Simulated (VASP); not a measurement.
Method: PBE GGA, VASP's PBE PAW potentials (set 64) (plane waves; VASP).

VASP ran on this input.

**INCAR**
```
PREC = Normal
EDIFF = 1E-5
MAGMOM = 63*0.0317
IBRION = 2   # conjugate gradients
ALGO = Fast
ENCUT = 400   # plane-wave cut-off (eV)
LWAVE = .TRUE.
SIGMA = 0.05   # width (eV)
NELMIN = 4
ISIF = 2   # forces and stress, cell fixed
LASPH = .TRUE.   # aspherical one-centre terms
ISYM = 0
NUPDOWN = 2
ISMEAR = 0
LMAXMIX = 4   # l cut-off of mixed one-centre charges
ISPIN = 2   # spin-polarised
LORBIT = 10
LREAL = Auto
NELM = 100
NSW = 60   # most ionic steps
LCHARG = .FALSE.
GGA = PE
EDIFFG = -0.03
NELECT = 252.0
SYSTEM = Ga32As31
```

### POSCAR
```
Ga32As31
1.0
 11.5222104212   0.0000000000   0.0000000000
  0.0000000000  11.5222104212   0.0000000000
  0.0000000000   0.0000000000  11.5222104212
Ga As
32 31
Cart
  5.7611052106   0.0000000000   0.0000000000
  8.6416578159   2.8805526053   0.0000000000
  8.6416578159   0.0000000000   2.8805526053
  0.0000000000   0.0000000000   0.0000000000
  2.8805526053   2.8805526053   0.0000000000
  5.7611052106   5.7611052106   0.0000000000
  8.6416578159   8.6416578159   0.0000000000
  2.8805526053   0.0000000000   2.8805526053
  5.7363324582   2.8366414614   2.9241065607
  8.6464164888   5.8087495507   2.9210646971
  5.7611052106   0.0000000000   5.7611052106
  8.6871129360   2.9297639660   5.7408606869
  8.6416578159   0.0000000000   8.6416578159
  0.0000000000   5.7611052106   0.0000000000
  2.8805526053   8.6416578159   0.0000000000
  0.0000000000   2.8805526053   2.8805526053
  2.8805526053   5.7611052106   2.8805526053
  5.7611052106   8.6416578159   2.8805526053
  0.0000000000   0.0000000000   5.7611052106
  2.8805526053   2.8805526053   5.7611052106
  5.7734800646   5.8088647728   5.7779852489
  8.6416578159   8.6416578159   5.7611052106
  2.8805526053   0.0000000000   8.6416578159
  5.7611052106   2.8805526053   8.6416578159
  8.6416578159   5.7611052106   8.6416578159
  0.0000000000   8.6416578159   2.8805526053
  0.0000000000   5.7611052106   5.7611052106
  2.8805526053   8.6416578159   5.7611052106
  0.0000000000   2.8805526053   8.6416578159
  2.8805526053   5.7611052106   8.6416578159
  5.7611052106   8.6416578159   8.6416578159
  0.0000000000   8.6416578159   8.6416578159
  7.2013815133   1.4402763027   1.4402763027
 10.0819341186   4.3208289080   1.4402763027
 10.0819341186   1.4402763027   4.3208289080
  1.4402763027   1.4402763027   1.4402763027
  4.3208289080   4.3208289080   1.4402763027
  7.2013815133   7.2013815133   1.4402763027
 10.0819341186  10.0819341186   1.4402763027
  4.3208289080   1.4402763027   4.3208289080
 10.0819341186   7.2013815133   4.3208289080
  7.2013815133   1.4402763027   7.2013815133
 10.0819341186   4.3208289080   7.2013815133
 10.0819341186   1.4402763027  10.0819341186
  1.4402763027   7.2013815133   1.4402763027
  4.3208289080  10.0819341186   1.4402763027
  1.4402763027   4.3208289080   4.3208289080
  4.3208289080   7.2013815133   4.3208289080
  7.2013815133  10.0819341186   4.3208289080
  1.4402763027   1.4402763027   7.2013815133
  4.3208289080   4.3208289080   7.2013815133
  7.2013815133   7.2013815133   7.2013815133
 10.0819341186  10.0819341186   7.2013815133
  4.3208289080   1.4402763027  10.0819341186
  7.2013815133   4.3208289080  10.0819341186
 10.0819341186   7.2013815133  10.0819341186
  1.4402763027  10.0819341186   4.3208289080
  1.4402763027   7.2013815133   7.2013815133
  4.3208289080  10.0819341186   7.2013815133
  1.4402763027   4.3208289080  10.0819341186
  4.3208289080   7.2013815133  10.0819341186
  7.2013815133  10.0819341186  10.0819341186
  1.4402763027  10.0819341186  10.0819341186
```

File KPOINTS:
```
Automatic mesh
0
Gamma
1 1 1
0 0 0
```

POTCAR, in this order: Ga As (PBE.64 set). Program: vasp_gam.

The cell is charged, with a uniform compensating background. NUPDOWN holds it in a triplet, which need not be the ground state. The supercell is sampled at Γ alone, which is coarse: total energies, pressure and levels can be off, energies of defects by several tenths of an eV.

Task: Estimate the energy per atom (σ→0).

Result: 
* **energy per atom (σ→0)**: -3.967 eV/atom

File OSZICAR:
```
...
RMM:   5    -0.249932268425E+03   -0.74223E-05   -0.50343E-05   513   0.131E-02
  10 F= -.24993227E+03 E0= -.24991305E+03  d E =-.225571E-02  mag=     2.0000
       N       E                     dE             d eps       ncg     rms          rms(c)
DAV:   1    -0.249932971128E+03   -0.71013E-03   -0.29008E-02   728   0.310E-01    0.498E-02
RMM:   2    -0.249933086049E+03   -0.11492E-03   -0.13591E-03   636   0.674E-02    0.204E-02
RMM:   3    -0.249933110794E+03   -0.24745E-04   -0.22565E-04   657   0.273E-02    0.128E-02
RMM:   4    -0.249933114472E+03   -0.36783E-05   -0.30658E-05   442   0.105E-02
  11 F= -.24993311E+03 E0= -.24991390E+03  d E =-.846048E-03  mag=     2.0000
```

The cell is a supercell with a defect, built from GaAs (zinc blende): vac_As, charge -1.
